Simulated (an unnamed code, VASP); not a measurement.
# Cross-check of GeF (F-GeGe-F chair, 1 layer) between VASP and the unnamed code

One calculation is typed for both programs; each brings its own data sets. How far apart do they land? Of the first pair: The structure shown is the start of the unnamed-code relaxation below; VASP solves that cell, so the two are compared at the walk's first step.

Program: the unnamed code. Level of theory: plane waves, with VASP 6.6.1 beside it; PBE. Results are calculated unless marked as measured.

### Step 1. The structure

The cell holds 4 atoms: 2 F and 2 Ge. Cell: a = 3.960 Å, b = 3.960 Å, c = 19.340 Å, α = 90.0°, β = 90.0°, γ = 120.0°. Vacuum lies along c.

### Step 2. The unnamed code: relaxation, PBE

The unnamed code runs on its default PAW (the set named soft_2) files.

The two programs are compared at the cell with which this relaxation starts, whose forces are those of its first step.

File input.yaml:

```yaml
crystal:
  lattice:
    - [3.96, 0.0, 0.0]
    - [-1.98, 3.429460599, 0.0]
    - [0.0, 0.0, 19.34]
  atoms:
    - { symbol: F, position: [0.6666666667, 0.3333333333, 0.3877973113] }
    - { symbol: Ge, position: [0.6666666667, 0.3333333333, 0.4793174767] }
    - { symbol: Ge, position: [0.3333333333, 0.6666666667, 0.5206825233] }
    - { symbol: F, position: [0.3333333333, 0.6666666667, 0.6122026887] }
kpoints:
  mp_grid: { grid: [12, 12, 1] }
hamiltonian:
  xc: pbe
scf:
  occupations: { method: fermi_dirac, width: 0.05 }
  convergence: { dr2_threshold: 1.0e-08 }
efield:
  axis: 3
  dipole_correction: true
  ramp_position: 0.97
  ramp_width: 0.04
relax:
  f_tol: 0.01
  cell: { fix: [c, alpha, beta] }
output:
  write_potential: true
  write_density: true
  volumetric_format: npy
```

On the command line:

```bash
$ dft run input.yaml --threads 4 --pin off --max-ram 8192MiB --backend cpu --events-out ev --progress --plain --runs-dir out
```

Numbers of over 12 decimals in the logs are rounded to 6 here.

The program printed:

```text
Warning: relax.cell: scf.convergence.dr2_threshold = 1e-8 eV is looser than the 4e-10 eV advised for a relaxation that steers and ends on the stress (1e-10 eV for each atom of the cell: 4). What an SCF threshold leaves in a stress goes as its square root, and in the free energy as the threshold itself, and one threshold admits the most on a small cell: [figures from the program's tests cut] Set scf.convergence.dr2_threshold to 4e-10 eV or tighter. The threshold is an SCF's pass mark: one that does not reach it within its budget of iterations ends unconverged, or closes short of it on a stop that the run arms, and scf.convergence.dr2_threshold's page says what that costs each kind of run
Engine: dft, aarch64-unknown-linux-gnu
Pseudopotentials: kind: paw
Pseudopotential: F, paw, valence charge 7, recommended cutoff 420 eV (normal), F.paw
Pseudopotential: Ge, paw, valence charge 14, recommended cutoff 420 eV (normal), Ge.paw
Functional definition: PBE
  parameter kappa = 0.804
  parameter beta = 0.066725
  exchange = pbe_x(kappa = kappa, mu = beta*pi^2/3)
  correlation = pbe_c(beta = beta)
Crystal: 4 atoms, lattice volume = 262.650 Å³
Basis set: ecut = 420 eV, 5177 PW (Γ), exchange–correlation on 54×54×270 points (8 copies of the dense FFT grid, shifted against one another)
Bands: 26, of which v1, the nominal top of the filled ones, is band 21 counted from 1 (20 counted from 0)
Symmetry: 6 space group operations
k-points: 19 of 144 (time reversal used)
Non-local potential: F, projectors of the file, l = 0: 2, l = 1: 2, l = 2: 1
Non-local potential: Ge, projectors of the file, l = 0: 2, l = 1: 2, l = 2: 3, l = 3: 1
PAW form: soft (Blöchl's): semilocal exchange-correlation on the pseudo side does not see the compensation charge
PAW one-centre angular grid: F, 110 points (default); XC on 64 Gauss nodes
PAW one-centre angular grid: Ge, 590 points (default); XC on 64 Gauss nodes
Initial density: superposition of atomic densities (neutral atoms: chi_scale 0, normalization atom), corrected by the library's trained network
Initial wavefunctions: pseudopotential atomic-orbital guess
Functional: x = pbe(κ = 0.804, μ = 0.219515), c = pbe(β = 0.066725)
SCF iter   1: F=—  HF=-10206.312959 eV  |F-HF|=—  |Δ(HF+E_count)|=         —  Δρ=2.85e-3  dr2=1.66e-2  ethr=1.77e-3  p=0.000 e·Å  D=2.23e-4 V/Å  ΔV_dip=-0.00 eV  dr2_dipole=4.13e-8  V_vac-E_F(+/−)=6.45/6.46 eV  ⟨swp⟩=6.5  Hψ=2379  notcnv=0
efield: sawtooth ramp at fractional position 0.9700 (set: `efield.ramp_position`, or a place that a band, a saddle search or an elastic batch's reference lends), width 0.0400; the density the first Hamiltonian is built on has a dipole p = 0.000 e·Å; the dipole correction subtracts the counter field D = 2.23e-4 V/Å, which shifts the + side's vacuum level by -0.00 eV against the − side's; the planar-averaged density in the ramp window peaks in size at 2.4e-5 e/Å³
preconditioner: auto → Resta (q_TF=auto, 2.010 Å⁻¹)  ε∞=1.5  [insulator: Δε(μ)=0.833 eV  Ē_g=20.911 eV  σ=0.050 eV  W_gap=1.00  n_scr=42 (ndim 8)  ℏωp=14.8 eV  f_vac=0.711  D(μ)=0.00/eV (n_scr^D=0)  ε∞_Penn≈1.5  vacuum switching on, ρ_ref=3.2e-2 e/Å³]
SCF iter   2: F=—  HF=-10206.310602 eV  |F-HF|=—  |Δ(HF+E_count)|=   2.36e-3  Δρ=1.50e-3  dr2=4.15e-3  ethr=3.95e-5  p=0.000 e·Å  D=1.06e-4 V/Å  ΔV_dip=-0.00 eV  dr2_dipole=2.74e-8  V_vac-E_F(+/−)=6.40/6.40 eV  ⟨swp⟩=2.1  Hψ=951  notcnv=0  defer=10
SCF iter   3: F=—  HF=-10206.310693 eV  |F-HF|=—  |Δ(HF+E_count)|=   9.12e-5  Δρ=7.90e-4  dr2=1.22e-3  ethr=9.88e-6  p=0.000 e·Å  D=2.51e-5 V/Å  ΔV_dip=-0.00 eV  dr2_dipole=4.40e-9  V_vac-E_F(+/−)=6.41/6.42 eV  ⟨swp⟩=2.0  Hψ=753  notcnv=0  defer=10
SCF iter   4: F=—  HF=-10206.311004 eV  |F-HF|=—  |Δ(HF+E_count)|=   3.11e-4  Δρ=1.22e-4  dr2=3.36e-5  ethr=2.91e-6  p=0.000 e·Å  D=2.68e-5 V/Å  ΔV_dip=-0.00 eV  dr2_dipole=4.20e-9  V_vac-E_F(+/−)=6.41/6.41 eV  ⟨swp⟩=2.1  Hψ=681  notcnv=0  defer=10
SCF iter   5: F=—  HF=-10206.311094 eV  |F-HF|=—  |Δ(HF+E_count)|=   8.93e-5  Δρ=3.21e-5  dr2=1.66e-6  ethr=8.01e-8  p=-0.000 e·Å  D=-3.05e-5 V/Å  ΔV_dip=0.00 eV  dr2_dipole=4.12e-8  V_vac-E_F(+/−)=6.42/6.41 eV  ⟨swp⟩=2.4  Hψ=760  notcnv=0  defer=10
SCF iter   6: F=—  HF=-10206.311134 eV  |F-HF|=—  |Δ(HF+E_count)|=   4.01e-5  Δρ=1.56e-5  dr2=6.38e-7  ethr=3.96e-9  p=0.000 e·Å  D=6.51e-5 V/Å  ΔV_dip=-0.00 eV  dr2_dipole=7.61e-8  V_vac-E_F(+/−)=6.42/6.42 eV  ⟨swp⟩=2.0  Hψ=887  notcnv=0  defer=10
[...]
iter 1 solved again at ethr=1.92e-7 eV; its pass at ethr=3.10e-3 eV (dr2=8.08e-5 eV) is discarded
SCF iter   1: F=—  HF=-10206.582880 eV  |F-HF|=—  |Δ(HF+E_count)|=         —  Δρ=5.05e-4  dr2=3.09e-5  ethr=1.92e-7  p=-0.000 e·Å  D=-1.80e-5 V/Å  ΔV_dip=0.00 eV  dr2_dipole=1.11e-14  V_vac-E_F(+/−)=7.02/7.02 eV  ⟨swp⟩=3.1  Hψ=3841  notcnv=0
efield: sawtooth ramp at fractional position 0.9700 (set: `efield.ramp_position`, or a place that a band, a saddle search or an elastic batch's reference lends), width 0.0400; the density the first Hamiltonian is built on has a dipole p = -0.000 e·Å; the dipole correction subtracts the counter field D = -1.80e-5 V/Å, which shifts the + side's vacuum level by +0.00 eV against the − side's; the planar-averaged density in the ramp window peaks in size at 1.8e-5 e/Å³
preconditioner: auto → LDOS  [insulator: Δε(μ)=0.870 eV  Ē_g=20.537 eV  σ=0.050 eV  W_gap=0.67  n_scr=54 (ndim 8)  ℏωp=13.7 eV  f_vac=0.732  D(μ)=0.21/eV (n_scr^D=2)  ε∞_Penn≈1.4  β→1.0]
SCF iter   2: F=—  HF=-10206.606327 eV  |F-HF|=—  |Δ(HF+E_count)|=   2.34e-2  Δρ=7.92e-5  dr2=1.13e-5  ethr=7.35e-8  p=-0.000 e·Å  D=-1.83e-5 V/Å  ΔV_dip=0.00 eV  dr2_dipole=1.96e-14  V_vac-E_F(+/−)=7.03/7.03 eV  ⟨swp⟩=3.3  Hψ=1175  notcnv=0  defer=1
SCF iter   3: F=—  HF=-10206.606238 eV  |F-HF|=—  |Δ(HF+E_count)|=   8.85e-5  Δρ=5.26e-5  dr2=6.27e-6  ethr=2.70e-8  p=-0.000 e·Å  D=-1.82e-5 V/Å  ΔV_dip=0.00 eV  dr2_dipole=2.77e-14  V_vac-E_F(+/−)=7.02/7.02 eV  ⟨swp⟩=2.0  Hψ=711  notcnv=0  defer=1
SCF iter   4: F=—  HF=-10206.606204 eV  |F-HF|=—  |Δ(HF+E_count)|=   3.46e-5  Δρ=4.96e-6  dr2=7.45e-8  ethr=1.49e-8  p=-0.000 e·Å  D=-1.83e-5 V/Å  ΔV_dip=0.00 eV  dr2_dipole=5.65e-14  V_vac-E_F(+/−)=7.02/7.02 eV  ⟨swp⟩=2.0  Hψ=638  notcnv=0  defer=1
SCF iter   5: F=—  HF=-10206.606213 eV  |F-HF|=—  |Δ(HF+E_count)|=   9.40e-6  Δρ=2.17e-6  dr2=1.12e-8  ethr=2.38e-11  p=-0.000 e·Å  D=-1.82e-5 V/Å  ΔV_dip=0.00 eV  dr2_dipole=3.64e-14  V_vac-E_F(+/−)=7.02/7.02 eV  ⟨swp⟩=12.1  Hψ=3539  notcnv=0
SCF iter   6: F=-10206.606214 eV  HF=-10206.606214 eV  |F-HF|=1.36e-8  |Δ(HF+E_count)|=   1.21e-6  Δρ=2.72e-7  dr2=1.34e-10  ethr=2.38e-11  p=-0.000 e·Å  D=-1.83e-5 V/Å  ΔV_dip=0.00 eV  dr2_dipole=1.50e-14  V_vac-E_F(+/−)=7.02/7.02 eV  ⟨swp⟩=9.4  Hψ=3104  notcnv=0
SCF 10 converged in 6 iterations: F = -10206.606214 eV  dr2 = 1.34e-10
relax step  10: F+E_penalty+E_count = -10206.60621421 eV  Δ(F+E_penalty+E_count) = -8.505e-3 eV  max|allowed force component| = 1.213e-3 eV/Å  Δτ_max = 0.0000 Å  P = +0.018 GPa  Ω = 306.943 Å³  fix = [c, alpha, beta]  reactions: c -0.001 GPa  stress off target by 2.66e-2 GPa on what of the cell is left free  SCF on the basis re-selected at this cell (its energy is not comparable with the rows above)  (6 SCF iters)
basis re-selected at this cell: Δ(F+E_penalty+E_count) = -8.505e-3 eV, ΔP = +0.015 GPa vs the last step (what re-selecting the basis moved, of the pressure what is left beyond the Pulay correction that the steps carried, after the strain that the cell walked since its last selection, with what the two solves' SCF thresholds leave and, on support functions, any second-order correction that the steps lacked; it is no m [...]
WARN: The output density's exchange-correlation potential varies sharply where the density is thin. Do not read a vacuum level from v_tot or v_xc, or from such a field of the output density. On a cell that repeats whose density bears no net charge and no dipole along the vacuum's axis use v_es (v_loc + v_h of the components); under efield.dipole_correction with no amplitude use v_es + v_field, which holds any externa [...]
SCF converged after 6 iterations
Free energy (F): -10206.606214 eV
Harris-Foulkes:  -10206.606214 eV  (|F-HF|=1.36e-8)
Internal energy: -10206.604378 eV  (E = F + TS)
E sigma→0 (E₀):  -10206.605296 eV
Entropy (-TS):   -0.001837 eV (-0.459 meV/atom)
Fermi energy:    -4.108765 eV
Dipole field:    D = -0.000018 V/Å  (p = -0.000031 e·Å, saw-weighted, corrected)
Work function:   Φ+ = 7.0244 eV   Φ− = 7.0241 eV
Levels:          The Fermi level and band energies are counted from a zero that moves with the ramp; work functions are not
--- Per-component energies (eV) ---
  E_band       = -837.812040
  E_kinetic    = 631.239006
  E_local      = -26305.076293  (includes V_loc(G=0)·N_el)
  E_nonlocal   = 983.838090
  E_hartree    = 12469.448604
  E_xc         = -308.126040
  E_vxc        = -330.167182  (∫ρ·V_xc dr)
  E_paw        = -4440.099301  (= ΣΔE_a)
  E_vpaw       = -756.548086  (= ΣTr[D̂ρ^β])
  E_aug_tail   = 0.004744  (compensation charges beyond the density's cutoff)
  E_efield     = 0.000000  (sawtooth field / dipole correction)
  E_vefield    = 0.000147  (∫n·V_field dr)
  E_ewald      = 6762.166812
  E_smearing   = -0.001837  (= −TS)
  E_closure    = -0.000000  (closes the sum)
  Σ components = -10206.606214   (vs F -10206.606214, Δ=0.00e0)
--- Forces (eV/Å), atoms counted from 1 ---
  atom   1  F      0.00000000     0.00000000     0.00026917
  atom   2  Ge    -0.00000000     0.00000000    -0.00121335
  atom   3  Ge     0.00000000    -0.00000000     0.00121306
  atom   4  F      0.00000000    -0.00000000    -0.00026882
  max |Σ_I F_I| component: 6.82e-8 eV/Å
--- Stress (GPa, compression-positive) ---
        0.026628       0.000000       0.000000
        0.000000       0.026628       0.000000
        0.000000       0.000000      -0.000666
  P = ⅓ Tr σ = 0.0175 GPa (0.175 kbar)
--- Band table (eV; the first three rows and the last of 19) ---
  k-point 0: bands = [... 17 lower, -7.9677, -7.9677, -4.3474, -4.1445, -4.1445, -2.1169, -0.1900, -0.1900, ... 1 higher]
  k-point 1: bands = [... 17 lower, -7.9676, -7.9603, -5.2530, -4.2513, -3.2721, -2.0137, -0.2213, 0.0586, ... 1 higher]
  k-point 2: bands = [... 17 lower, -7.9685, -7.9413, -6.1173, -4.4982, -2.6154, -1.7714, 0.0099, 0.7225, ... 1 higher]
  k-point 18: bands = [... 17 lower, -8.0686, -7.6239, -7.6239, -6.1193, 0.3780, 0.3781, 1.2376, 1.2376, ... 1 higher]
--- Relaxed structure (8 steps of the walk, 8 accepted, 2 SCFs on fresh bases) ---
  F+E_penalty+E_count = -10206.60621421 eV   max|allowed force component| = 1.213e-3 eV/Å   (the final SCF, on the basis selected at the relaxed cell)
  cell:  # Å, volume = 306.9434 Å³
    - [4.280905, 0, 0]
    - [-2.140452, 3.707372, 0]
    - [0, 0, 19.34]
  atoms:
    - { symbol: F, position: [0.666667, 0.333333, 0.393275] }
    - { symbol: Ge, position: [0.666667, 0.333333, 0.484865] }
    - { symbol: Ge, position: [0.333333, 0.666667, 0.515135] }
    - { symbol: F, position: [0.333333, 0.666667, 0.606725] }
```

Run time: 31 s. Hardware: 4 threads of Arm Neoverse V1, shared host; peak memory 0.62 GiB.

In the SCF lines HF is the Harris–Foulkes energy and dr2 the Hartree energy of the density residual, in eV; the loop may stop once dr2 is under the threshold and the program's other checks hold. Hψ counts applications of the Hamiltonian.

### Step 3. VASP: single point, PBE, start cell, pair 1

The same cell, functional, mesh and smearing now go to VASP, with its own data sets.

Lines of VASP's logs that name or quote its potential files are left out.

File INCAR:

```
SYSTEM = GeF
PREC = Accurate
ENCUT = 520
EDIFF = 1E-06
NELM = 120
ISMEAR = -1
SIGMA = 0.05
LREAL = .FALSE.
ALGO = Normal
GGA = PE
NBANDS = 27
LORBIT = 11
LWAVE = .FALSE.
LCHARG = .FALSE.
ISIF = 2
LDIPOL = .TRUE.
IDIPOL = 3
DIPOL = 0.5 0.5 0.5
LVHAR = .TRUE.
LASPH = .TRUE.
GGA_COMPAT = .FALSE.
NELMDL = -8
```

File POSCAR:

```
GeF
1.0
    3.9600000000      0.0000000000      0.0000000000
   -1.9800000000      3.4294610000      0.0000000000
    0.0000000000      0.0000000000     19.3400000000
F Ge
2 2
Direct
    0.6666667153      0.3333334305      0.3877973113
    0.3333332847      0.6666665695      0.6122026887
    0.6666667153      0.3333334305      0.4793174767
    0.3333332847      0.6666665695      0.5206825233
```

File KPOINTS:

```
Automatic mesh
0
Gamma
12 12 1
0 0 0
```

Potentials, in the order of the species: F and Ge_d (PBE family, release 64).

On the command line:

```bash
$ mpirun -np 1 vasp_std
```

The program printed:

```text
[banner, memory and clock lines left out]
running    1 mpi-ranks, on    1 nodes
 distrk:  each k-point on    1 cores,    1 groups
 distr:  one band on    1 cores,    1 groups

 POSCAR found type information on POSCAR F Ge
 POSCAR found :  2 types and       4 ions
 LDA part: xc-table for (Slater+PW92), standard interpolation
 POSCAR, INCAR and KPOINTS ok, starting setup
 FFT: planning ... GRIDC
 FFT: planning ... GRID_SOFT
 FFT: planning ... GRID
 WAVECAR not read
 entering main loop
       N       E                     dE             d eps       ncg     rms          rms(c)
DAV:   1     0.414936621319E+03    0.41494E+03   -0.20928E+04  1220   0.201E+03
DAV:   2     0.516187305304E+02   -0.36332E+03   -0.35278E+03  1238   0.499E+02
DAV:   3    -0.164742465233E+02   -0.68093E+02   -0.67658E+02  1369   0.187E+02
DAV:   4    -0.192437648846E+02   -0.27695E+01   -0.27634E+01  1251   0.480E+01
DAV:   5    -0.193274274138E+02   -0.83663E-01   -0.83645E-01  1463   0.808E+00
DAV:   6    -0.193297798898E+02   -0.23525E-02   -0.23523E-02  1481   0.110E+00
DAV:   7    -0.193298369574E+02   -0.57068E-04   -0.57066E-04  1548   0.144E-01
DAV:   8    -0.193298385915E+02   -0.16341E-05   -0.16345E-05  1406   0.235E-02    0.804E+00
DAV:   9    -0.178182331557E+02    0.15116E+01   -0.57547E+00  1544   0.364E+01    0.375E+00
DAV:  10    -0.178129836687E+02    0.52495E-02   -0.65934E-01  1127   0.582E+00    0.226E+00
DAV:  11    -0.177933380391E+02    0.19646E-01   -0.15870E-01  1695   0.422E+00    0.608E-01
DAV:  12    -0.177890051551E+02    0.43329E-02   -0.35472E-02  1535   0.385E+00    0.152E-01
DAV:  13    -0.177916471907E+02   -0.26420E-02   -0.62288E-03  1122   0.521E-01    0.774E-02
DAV:  14    -0.177923990346E+02   -0.75184E-03   -0.84022E-04  1223   0.219E-01    0.307E-02
DAV:  15    -0.177927044230E+02   -0.30539E-03   -0.26009E-04  1444   0.233E-01    0.224E-02
DAV:  16    -0.177932269958E+02   -0.52257E-03   -0.46902E-04  1117   0.114E-01    0.165E-02
DAV:  17    -0.177934055918E+02   -0.17860E-03   -0.51374E-05  1293   0.725E-02    0.659E-03
DAV:  18    -0.177934598779E+02   -0.54286E-04   -0.20247E-05  1034   0.548E-02    0.589E-03
DAV:  19    -0.177934660439E+02   -0.61660E-05   -0.58006E-06  1089   0.371E-02    0.151E-03
DAV:  20    -0.177934621812E+02    0.38627E-05   -0.12096E-06   950   0.993E-03    0.111E-03
DAV:  21    -0.177934632553E+02   -0.10741E-05   -0.85776E-07   855   0.952E-03    0.804E-04
DAV:  22    -0.177934629674E+02    0.28789E-06   -0.18887E-07   846   0.356E-03
   1 F= -.17793463E+02 E0= -.17793457E+02  d E =-.122232E-04
```

[end of part 1 of 2]

[Lines on the potential files, build, host, timing and source positions are cut from VASP's logs without a mark.]

[Logs are printed without paths, hosts, clocks, repeated set-up lines and the standing remarks that a program may print on its own settings, such as how far it seeks lower states.]

[Hosts, paths, dates, database ids (printed as entryN), source tags and the programs' standing remarks are cut or masked in the printed files.]

[VASP runs that did not converge can be left out without a line of their own.]
